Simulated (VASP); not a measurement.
Consider the following.

```
Au16H
1.0
    5.87648     0.00000     0.00000
    2.93824     5.08918     0.00000
    0.00000     0.00000    21.45557
Au H
16 1
Direct
  0.00000   0.00000   0.33228
  0.50000   0.00000   0.33228
  0.00000   0.50000   0.33228
  0.50000   0.50000   0.33228
  0.16667   0.16667   0.44409
  0.66667   0.16667   0.44409
  0.16667   0.66667   0.44409
  0.66667   0.66667   0.44409
  0.83333   0.33333   0.55591
  0.33333   0.33333   0.55591
  0.83333   0.83333   0.55591
  0.33333   0.83333   0.55591
  0.00000   0.00000   0.66772
  0.50000   0.00000   0.66772
  0.00000   0.50000   0.66772
  0.50000   0.50000   0.66772
  0.00000   0.00000   0.74699
```

These are PBE GGA, VASP's PBE PAW potentials (set 64) (plane waves; VASP) values and carry that method's errors. Run with PREC = Normal, EDIFF = 1E-5, 400 eV cut-off, 5×5×1 Γ-centred mesh, first-order Methfessel-Paxton smearing of 0.10 eV, potentials Au H.

Question: The ions are relaxed. Predict the relaxed structure.

Answer: 
```
Au16H
1.0
    5.87648     0.00000     0.00000
    2.93824     5.08918     0.00000
    0.00000     0.00000    21.45557
Au H
16 1
Direct
  0.00000   0.00000   0.33239
  0.50003   0.99995   0.33095
  0.99995   0.50003   0.33095
  0.50003   0.50003   0.33095
  0.16730   0.16730   0.44453
  0.66540   0.16730   0.44453
  0.16730   0.66540   0.44453
  0.66667   0.66667   0.44614
  0.83449   0.33102   0.55572
  0.33333   0.33333   0.55525
  0.83449   0.83449   0.55572
  0.33102   0.83449   0.55572
  0.00000   0.00000   0.67105
  0.49913   0.00173   0.66770
  0.00173   0.49913   0.66770
  0.49913   0.49913   0.66770
  0.00000   0.00000   0.74545
```

Question: How much energy does the relaxation gain?

Answer: The energy (σ→0) changes by -5.3 meV/atom, in 9 ionic steps.

The cell is a thin slab with vacuum, built from Au (fcc): (111) face, H adsorbed.
